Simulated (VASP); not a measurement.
# MoSeS in VASP: single point with HSE06

Aim: the single point of MoSeS with HSE06.

Program: VASP 6.6.1. These are calculated values, not measurements. Logs are shortened: lines on timing, memory, paths and dates and some standing lists are left out, and cuts for length are marked.

### Step 1. Starting point

The cell holds a slab with vacuum, 3 atoms: a = 3.236 Å, b = 3.236 Å, c = 24.520 Å, α = 90.00°, β = 90.00°, γ = 120.00°.

The cell was built by a generator and needn't be a form met in nature.

### Step 2. Single point, HSE06

File POSCAR:

```
MoSeS
1.0
    3.2356011325      0.0000000000      0.0000000000
   -1.6178005663      2.8021127773      0.0000000000
    0.0000000000      0.0000000000     24.5200000000
S Mo Se
1 1 1
Direct
    0.0000000000      0.0000000000      0.5534776713
    0.3333333333      0.6666666667      0.6147975939
    0.0000000000      0.0000000000      0.6835215252
```

File INCAR.step1:

```
SYSTEM = MoSeS
  PREC = Accurate
  ENCUT = 520
  EDIFF = 1E-5
  ISMEAR = 0
  SIGMA = 0.04
  LREAL = .False.
  LASPH = .True.
  NELM = 100
  ALGO = Normal
  ISIF = 2
  LWAVE = .True.
  LDIPOL = .True.
  IDIPOL = 3
  DIPOL = 0.5 0.5 0.617
  NBANDS = 20
  GGA = PE
```

File INCAR.step2:

```
SYSTEM = MoSeS
  PREC = Accurate
  ENCUT = 520
  EDIFF = 1E-6
  ISMEAR = 0
  SIGMA = 0.04
  LREAL = .False.
  LASPH = .True.
  NELM = 100
  ALGO = Normal
  ISIF = 2
  LWAVE = .False.
  LCHARG = .True.
  LDIPOL = .True.
  IDIPOL = 3
  DIPOL = 0.5 0.5 0.617
  GGA = PE
  LHFCALC = .True.
  HFSCREEN = 0.2079
  PRECFOCK = Normal
  LELF = .True.
  LVHAR = .True.
  LVACPOTAV = .True.
  NBANDS = 20
  ISTART = 1
```

File KPOINTS:

```
regular mesh
0
Gamma
  6 6 1
  0 0 0
```

Potentials or basis: VASP PAW PBE potentials, release 64 (S, Mo_sv, Se).

The run is started by

```sh
$ cat potpaw_PBE.64/S/POTCAR potpaw_PBE.64/Mo_sv/POTCAR potpaw_PBE.64/Se/POTCAR > POTCAR
$ cp INCAR.step1 INCAR
$ mpirun -np 1 vasp_std > vasp.out
$ cp INCAR.step2 INCAR
$ mpirun -np 1 vasp_std > vasp.out
```

OUTCAR:

```text
SYSTEM = MoSeS
   PREC = Accurate
   ENCUT = 520
   EDIFF = 1E-6
   ISMEAR = 0
   LREAL = .False.
   LASPH = .True.
   NELM = 100
   ISIF = 2
   GGA = PE
   LHFCALC = .True.
   HFSCREEN = 0.2079
   PRECFOCK = Normal
   ISTART = 1

 ion  position               nearest neighbor table
   1  0.000  0.000  0.553-   2 2.40   2 2.40   2 2.40
   2  0.333  0.667  0.615-   1 2.40   1 2.40   1 2.40   3 2.52   3 2.52   3 2.52
   3  0.000  0.000  0.684-   2 2.52   2 2.52   2 2.52

  LATTYP: Found a hexagonal cell.
 ALAT       =     3.2356011325
 C/A-ratio  =     7.5781899548

  Lattice vectors:

 A1 = (   3.2356011325,   0.0000000000,   0.0000000000)
 A2 = (  -1.6178005663,   2.8021127773,   0.0000000000)
 A3 = (   0.0000000000,   0.0000000000,  24.5200000000)

Analysis of symmetry for initial positions (statically):
=====================================================================
 Subroutine PRICEL returns:
 Original cell was already a primitive cell.

 Routine SETGRP: Setting up the symmetry group for a
 hexagonal supercell.

 Subroutine GETGRP returns: Found  6 space group operations
 (whereof  6 operations were pure point group operations)
 out of a pool of 24 trial point group operations.

The static configuration has the point symmetry C_3v.

Analysis of symmetry for dynamics (positions and initial velocities):
=====================================================================
 Subroutine PRICEL returns:
 Original cell was already a primitive cell.

 Routine SETGRP: Setting up the symmetry group for a
 hexagonal supercell.

 Subroutine GETGRP returns: Found  6 space group operations
 (whereof  6 operations were pure point group operations)
 out of a pool of 24 trial point group operations.

The dynamic configuration has the point symmetry C_3v.

 Subroutine INISYM returns: Found  6 space group operations
 (whereof  6 operations are pure point group operations),
 and found     1 'primitive' translations

----------------------------------------------------------------------------------------

                                     Primitive cell

  volume of cell :     222.3111

  direct lattice vectors                    reciprocal lattice vectors
     3.235601132  0.000000000  0.000000000     0.309061581  0.178436787  0.000000000
    -1.617800566  2.802112777  0.000000000     0.000000000  0.356873573  0.000000000
     0.000000000  0.000000000 24.520000000     0.000000000  0.000000000  0.040783034

  length of vectors
     3.235601132  3.235601133 24.520000000     0.356873573  0.356873573  0.040783034

  position of ions in fractional coordinates (direct lattice)
     0.000000000  0.000000000  0.553477671
     0.333333333  0.666666667  0.614797594
     0.000000000  0.000000000  0.683521525

  ion indices of the primitive-cell ions
   primitive index   ion index
                 1           1
                 2           2
                 3           3

----------------------------------------------------------------------------------------

 KPOINTS: regular mesh

Automatic generation of k-mesh.
 Grid dimensions read from file:
 generate k-points for:    6    6    1

 Generating k-lattice:

  Cartesian coordinates                     Fractional coordinates (reciprocal lattice)
     0.051510263  0.029739464  0.000000000     0.166666667 -0.000000000  0.000000000
     0.000000000  0.059478929  0.000000000     0.000000000  0.166666667  0.000000000
     0.000000000  0.000000000  0.040783034     0.000000000  0.000000000  1.000000000

  Length of vectors
     0.059478929  0.059478929  0.040783034

  Shift w.r.t. Gamma in fractional coordinates (k-lattice)
     0.000000000  0.000000000  0.000000000

 Subroutine IBZKPT returns following result:
 ===========================================

 Found      7 irreducible k-points:

 Following reciprocal coordinates:
            Coordinates               Weight
  0.000000  0.000000  0.000000      1.000000
  0.166667 -0.000000  0.000000      6.000000
  0.333333  0.000000  0.000000      6.000000
  0.500000 -0.000000  0.000000      3.000000
  0.166667  0.166667  0.000000      6.000000
  0.333333  0.166667  0.000000     12.000000
  0.333333  0.333333  0.000000      2.000000
   k-points           NKPTS =      7   k-points in BZ     NKDIM =     36   number of bands    NBANDS=     20
   number of dos      NEDOS =    301   number of ions     NIONS =      3
   total plane-waves  NPLWV = 110592
   dimension x,y,z NGX =    24 NGY =   24 NGZ =  192
   dimension x,y,z NGXF=    48 NGYF=   48 NGZF=  384
   ions per type =               1   1   1
   NGX,Y,Z   is equivalent  to a cutoff of  12.33, 12.33, 13.02 a.u.
   NGXF,Y,Z  is equivalent  to a cutoff of  24.66, 24.66, 26.04 a.u.
 SYSTEM =  MoSeS
   PREC   = accura    normal or accurate (medium, high low for compatibility)
   ISTART =      1    job   : 0-new  1-cont  2-samecut
   ICHARG =      0    charge: 1-file 2-atom 10-const
   ISPIN  =      1    spin polarized calculation?
   LNONCOLLINEAR =      F non collinear calculations
   LSORBIT =      F    spin-orbit coupling
   LASPH  =      T    aspherical Exc in radial PAW
   ENCUT  =  520.0 eV  38.22 Ry    6.18 a.u.   6.02  6.02 45.59*2*pi/ulx,y,z
   NELM   =    100;   NELMIN=  2; NELMDL=  0     # of ELM steps
   EDIFF  = 0.1E-05   stopping-criterion for ELM
   LREAL  =      F    real-space projection
   EDIFFG = 0.1E-04   stopping-criterion for IOM
   NSW    =      0    number of steps for IOM
   IBRION =     -1    ionic relax: 0-MD 1-quasi-New 2-CG
   NFREE  =      0    steps in history (QN), initial steepest desc. (CG)
   ISIF   =      2    stress and relaxation
   ISYM   =      3    0-nonsym 1-usesym 2-fastsym
   POTIM  = 0.5000    time-step for ionic-motion
   TEBEG  =    0.0;   TEEND  =   0.0 temperature during run
   PSTRESS=    0.0 pullay stress
   NELECT =      26.0000    total number of electrons
   NUPDOWN=      -1.0000    fix difference up-down
   EMIN   =  10.00;   EMAX   =-10.00  energy-range for DOS
   EFERMI =   0.00;   METHOD = LEGACY
   ISMEAR =     0;   SIGMA  =   0.04  broadening in eV -4-tet -1-fermi 0-gaus
   EFERMI_NEDOS =   21; number of points for ismear=-14 and -15
   IALGO  =     38    algorithm
   IMIX   =      1    mixing-type and parameters
     AMIX     =   0.40;   BMIX     =  1.00
     AMIX_MAG =   1.60;   BMIX_MAG =  1.00
  volume/ion in A,a.u.               =      74.10       500.08
  Fermi-wavevector in a.u.,A,eV,Ry     =   0.800594  1.512903  8.720662  0.640951
  Thomas-Fermi vector in A             =   1.907919
   LORBIT       =      0    0 simple, 1 ext, 2 COOP (PROOUT), +10 PAW based schemes
   GGA     = PE    functional components
   LHFCALC =     T    Hartree Fock is set to
   PRECFOCK=normal    Normal, Fast or Accurate (Low or Medium for compatibility)
   ENCUT4O =  -1.0   cutoff for four orbital integrals eV
   NKREDX  =     1    reduce k-point grid by
   NKREDY  =     1    reduce k-point grid by
   NKREDZ  =     1    reduce k-point grid by
   AEXX    =    0.2500 exact exchange contribution
   HFSCREEN=    0.2079 screening length (either q_TF or 0.3 A-1)
   HFSCREENC=   0.2079 screening length for correlation (either q_TF or 0.3 A-1)
   ENCUTFOCK=  -1.0 apply spherical cutoff to Coloumb kernel
   IVDW    =     0    specifies the selected vdW correction
   LEPSILON=     F    determine dielectric tensor
   LRPA    =     F    only Hartree local field effects (RPA)
 non-spin polarized calculation
 Gauss-broadening in eV      SIGMA  =   0.04
  energy-cutoff  :      520.00
  volume of cell :      222.31
 maximum number of plane-waves:      6024
  NGX = 20; NGY = 20; NGZ =144

 number of electron      26.0000002 magnetization

 dipolmoment           0.000000      0.000000     -0.036519 electrons x Angstroem

 Free energy of the ion-electron system (eV)
  ---------------------------------------------------
  ext. energy  EPLUGINS =         0.00000000
  ---------------------------------------------------
  free energy    TOTEN  =       -25.07050354 eV

  energy without entropy =      -25.07050354  energy(sigma->0) =      -25.07050354

 E-fermi :  -2.6479     XC(G=0):  -2.6168

 val. band max:       -2.9668891723   @ k =   0.0000   0.0000   0.0000
 cond. band min:      -0.9574833096   @ k =   0.3333   0.3333   0.0000
 fundamental gap:      2.0094058627
 Fermi energy:        -2.6478623913

 k-point     1 :       0.0000    0.0000    0.0000
  band No.  band energies     occupation
      1     -67.8092      2.00000
      2     -40.5506      2.00000
      3     -40.3210      2.00000
      4     -40.3210      2.00000
      5     -18.7917      2.00000
      6     -17.3422      2.00000
[... 12 lines left out ...]
     19       3.2108      0.00000
     20       3.2346      0.00000

 k-point     2 :       0.1667   -0.0000    0.0000
  band No.  band energies     occupation
      1     -67.8000      2.00000
      2     -40.5309      2.00000
      3     -40.4210      2.00000
      4     -40.3440      2.00000
      5     -18.3608      2.00000
      6     -17.1490      2.00000
[... 12 lines left out ...]
     19       3.7490      0.00000
     20       3.8135      0.00000

 k-point     3 :       0.3333    0.0000    0.0000
  band No.  band energies     occupation
      1     -67.7813      2.00000
      2     -40.6168      2.00000
      3     -40.4908      2.00000
      4     -40.3897      2.00000
      5     -17.3414      2.00000
      6     -16.7103      2.00000
[... 12 lines left out ...]
     19       5.0598      0.00000
     20       5.2784      0.00000

 k-point     4 :       0.5000   -0.0000    0.0000
  band No.  band energies     occupation
      1     -67.7719      2.00000
      2     -40.7126      2.00000
      3     -40.4706      2.00000
      4     -40.4124      2.00000
      5     -16.6951      2.00000
      6     -16.4558      2.00000
[... 12 lines left out ...]
     19       5.6372      0.00000
     20       5.8565      0.00000

 k-point     5 :       0.1667    0.1667    0.0000
  band No.  band energies     occupation
      1     -67.7860      2.00000
      2     -40.5498      2.00000
      3     -40.5010      2.00000
      4     -40.3971      2.00000
      5     -17.6262      2.00000
      6     -16.8253      2.00000
[... 12 lines left out ...]
     19       4.7590      0.00000
     20       4.8136      0.00000

 k-point     6 :       0.3333    0.1667    0.0000
  band No.  band energies     occupation
      1     -67.7720      2.00000
      2     -40.6629      2.00000
      3     -40.4709      2.00000
      4     -40.4632      2.00000
      5     -16.7227      2.00000
      6     -16.4426      2.00000
[... 12 lines left out ...]
     19       5.8155      0.00000
     20       6.4131      0.00000

 k-point     7 :       0.3333    0.3333    0.0000
  band No.  band energies     occupation
      1     -67.7673      2.00000
      2     -40.6081      2.00000
      3     -40.5782      2.00000
      4     -40.4609      2.00000
      5     -16.3895      2.00000
      6     -16.2829      2.00000
[... 12 lines left out ...]
     19       5.1450      0.00000
     20       7.2975      0.00000

------------------------ aborting loop because EDIFF is reached ----------------------------------------

  FORCE on cell =-STRESS in cart. coord.  units (eV):
  Direction    XX          YY          ZZ          XY          YZ          ZX
  --------------------------------------------------------------------------------------
  -------------------------------------------------------------------------------------
  Total       -0.6889762     -0.6889762     -0.2016285      0.0000000      0.0000000     -0.0000000
  in kB       -4.9653944     -4.9653944     -1.4531201      0.0000000      0.0000000     -0.0000000
  external PRESSURE =      -3.7946363 kB  Pullay stress =       0.0000000 kB

 VOLUME and BASIS-vectors are now :
 -----------------------------------------------------------------------------
  energy-cutoff  :      520.00
  volume of cell :      222.31
      direct lattice vectors                 reciprocal lattice vectors
     3.235601132  0.000000000  0.000000000     0.309061581  0.178436787  0.000000000
    -1.617800566  2.802112777  0.000000000     0.000000000  0.356873573  0.000000000
     0.000000000  0.000000000 24.520000000     0.000000000  0.000000000  0.040783034

 POSITION                                       TOTAL-FORCE (eV/Angst)
 -----------------------------------------------------------------------------------
      0.00000      0.00000     13.57127        -0.000000     -0.000000     -0.055834
     -0.00000      1.86808     15.07484         0.000000      0.000000      0.208591
      0.00000      0.00000     16.75995        -0.000000     -0.000000     -0.152757
 -----------------------------------------------------------------------------------
    total drift:                                0.000001     -0.000001     -0.000082

  FREE ENERGIE OF THE ION-ELECTRON SYSTEM (eV)
  ---------------------------------------------------
  free  energy   TOTEN  =       -25.0705035412 eV

  energy  without entropy=      -25.0705035412  energy(sigma->0) =      -25.07050354

 vacuum level on the upper side and lower side of the slab         2.725         3.458
```

It took 25 min on 1 thread of Intel Xeon 6975P-C (Granite Rapids), shared host; peak memory 0.49 GiB.

What came out:

```yaml
Free_energy: -25.0705 eV
Largest_force: 0.209 eV/Å
Band_gap_on_the_k_mesh: 2.01 eV, indirect (least direct gap 2.03 eV)
Ionisation_potential_of_the_upper_face: 5.69 eV
```

Forces on the atoms (eV/Å):
```
S    0.000  0.000 -0.056
Mo   0.000  0.000  0.209
Se   0.000  0.000 -0.153
```

Levels at points of the mesh, in eV from the valence-band top:
```
           k point  band 10  band 11  band 12  band 13  band 14  band 15  band 16  band 17
(0.00, 0.00, 0.00)    -2.19    -1.43    -1.43     0.00     3.58     3.58     3.93     3.93
(0.50, 0.00, 0.00)    -3.49    -2.18    -0.98    -0.78     2.71     3.21     4.58     5.19
```

Caveat: the PAW data sets were made with another functional, which shifts forces and pressure a little.
